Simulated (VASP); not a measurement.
Method: PBE GGA, VASP's PBE PAW potentials (set 64) (plane waves; VASP 6.6.1).

A VASP calculation is set up with these files.

POSCAR:
```
Cl2
1
    3.1855380000    -2.0078850000     0.0000000000
    3.1855380000     2.0078850000     0.0000000000
    0.0000000000     0.0000000000     8.1999020000
Cl
4
Direct
  0.8854800000   0.1145200000   0.6047500000
  0.1145200000   0.8854800000   0.3952500000
  0.6145200000   0.3854800000   0.1047500000
  0.3854800000   0.6145200000   0.8952500000
```

**INCAR**
```
# general
SYSTEM = Cl2
PREC   = Accurate
ENCUT  = 300
LREAL  = F
LASPH  = T

# electronic loop
EDIFF  = 1E-6
NELM   = 100
ALGO   = Normal

# smearing
ISMEAR = 0
SIGMA  = 0.01

# functional
GGA    = PE

# ions
ISIF   = 2

# output
LWAVE  = F
LCHARG = F
```

### KPOINTS
```
Automatic mesh
0
Gamma
10 10 4
0.5 0.5 0.5
```

POTCAR, in this order: Cl (PBE.64 set). Program: vasp_std.

What VASP printed:

File OSZICAR:
```
       N       E                     dE             d eps       ncg     rms          rms(c)
DAV:   1     0.161818295159E+03    0.16182E+03   -0.96864E+03  2160   0.865E+02
DAV:   2     0.211692926946E+01   -0.15970E+03   -0.15734E+03  3112   0.213E+02
DAV:   3    -0.747862176708E+01   -0.95956E+01   -0.95733E+01  2632   0.640E+01
DAV:   4    -0.758592242666E+01   -0.10730E+00   -0.10725E+00  2776   0.779E+00
DAV:   5    -0.758745129584E+01   -0.15289E-02   -0.15288E-02  2610   0.884E-01    0.189E+01
DAV:   6    -0.728106139850E+01    0.30639E+00   -0.22238E-01  2368   0.319E+00    0.123E+01
DAV:   7    -0.718996970523E+01    0.91092E-01   -0.49442E-01  2334   0.461E+00    0.888E-01
DAV:   8    -0.717823976118E+01    0.11730E-01   -0.61326E-02  2280   0.179E+00    0.413E-01
DAV:   9    -0.717837095386E+01   -0.13119E-03   -0.17248E-03  2818   0.280E-01    0.110E-01
DAV:  10    -0.717845731725E+01   -0.86363E-04   -0.15089E-04  2774   0.864E-02    0.556E-02
DAV:  11    -0.717845796362E+01   -0.64637E-06   -0.42415E-05  2342   0.425E-02    0.930E-03
DAV:  12    -0.717845912350E+01   -0.11599E-05   -0.45701E-06  2342   0.150E-02    0.439E-03
DAV:  13    -0.717845943574E+01   -0.31225E-06   -0.63573E-07  1260   0.628E-03
   1 F= -.71784594E+01 E0= -.71784594E+01  d E =-.158902E-68
```

File OUTCAR:
```
------------------------ aborting loop because EDIFF is reached ----------------------------------------
  FORCE on cell =-STRESS in cart. coord.  units (eV):
  Direction    XX          YY          ZZ          XY          YZ          ZX
  --------------------------------------------------------------------------------------
  Total        0.7307391      1.8488312      4.4808909      0.0000000      0.0000000      0.0000000
  in kB       11.1612456     28.2388863     68.4407356      0.0000000      0.0000000      0.0000000
  external PRESSURE =      35.9469558 kB  Pullay stress =       0.0000000 kB
  volume of cell :      104.90
      direct lattice vectors                 reciprocal lattice vectors
     3.185538000 -2.007885000  0.000000000     0.156959358 -0.249018246  0.000000000
     3.185538000  2.007885000  0.000000000     0.156959358  0.249018246  0.000000000
     0.000000000  0.000000000  8.199902000     0.000000000  0.000000000  0.121952677
 POSITION                                       TOTAL-FORCE (eV/Angst)
 -----------------------------------------------------------------------------------
      3.18554     -1.54800      4.95889         0.000000      0.593255      1.082145
      3.18554      1.54800      3.24101         0.000000     -0.593255     -1.082145
      3.18554     -0.45989      0.85894         0.000000     -0.593255      1.082145
      3.18554      0.45989      7.34096         0.000000      0.593255     -1.082145
 -----------------------------------------------------------------------------------
    total drift:                               -0.000000     -0.000000      0.000000
  FREE ENERGIE OF THE ION-ELECTRON SYSTEM (eV)
  ---------------------------------------------------
  free  energy   TOTEN  =        -7.1784594357 eV

  energy  without entropy=       -7.1784594357  energy(sigma->0) =       -7.17845944
```
(Selected blocks of OUTCAR.)

OUTCAR:
```
 val. band max:        0.3980089609   @ k =   0.0500   0.0500   0.1250

 cond. band min:       3.0238445638   @ k =   0.0500   0.0500   0.1250


 Fermi energy:         0.5199239111

 k-point     1 :       0.0500    0.0500    0.1250
  band No.  band energies     occupation
      1     -17.0269      2.00000
      2     -16.7766      2.00000
      3     -12.5750      2.00000
      4     -11.7338      2.00000
      5      -5.6737      2.00000
      6      -4.3279      2.00000
      7      -2.5708      2.00000
      8      -2.4517      2.00000
      9      -2.3579      2.00000
     10      -2.2456      2.00000
     11      -0.5107      2.00000
     12      -0.0215      2.00000
     13       0.2434      2.00000
     14       0.3980      2.00000
     15       3.0238      0.00000
     16       3.9991      0.00000
     17       7.2525      0.00000
     18       7.3392      0.00000

 k-point     2 :       0.1500    0.0500    0.1250
  band No.  band energies     occupation
      1     -16.9936      2.00000
      2     -16.7564      2.00000
      3     -12.5402      2.00000
      4     -11.7498      2.00000
      5      -5.6543      2.00000
      6      -4.3753      2.00000
      7      -2.7698      2.00000
      8      -2.6376      2.00000
      9      -2.4378      2.00000
     10      -2.3459      2.00000
     11      -0.4495      2.00000
     12       0.0045      2.00000
     13       0.1486      2.00000
     14       0.3355      2.00000
     15       3.0633      0.00000
     16       3.9636      0.00000
     17       7.5609      0.00000
     18       7.6808      0.00000

 k-point     3 :       0.2500    0.0500    0.1250
  band No.  band energies     occupation
      1     -16.9234      2.00000
      2     -16.7215      2.00000
      3     -12.4651      2.00000
      4     -11.8054      2.00000
      5      -5.6145      2.00000
      6      -4.5111      2.00000
      7      -3.1648      2.00000
      8      -2.9721      2.00000
      9      -2.5249      2.00000
...
```

At this cut-off the stress carries a Pulay error, which pulls relaxed volumes low.

The structure is a computed database's Cl2 entry with its geometry scaled, which leaves the Cl–Cl bonds short (1.95 Å) and the forces that push their atoms apart large; how the phase stands against other phases isn't given here. The cell was not relaxed at this level. The run is one of a series of settings (KPOINTS 10×10×4 Γ-centred mesh shifted by (0.5, 0.5, 0.5) against the base run), some of them coarse on purpose.
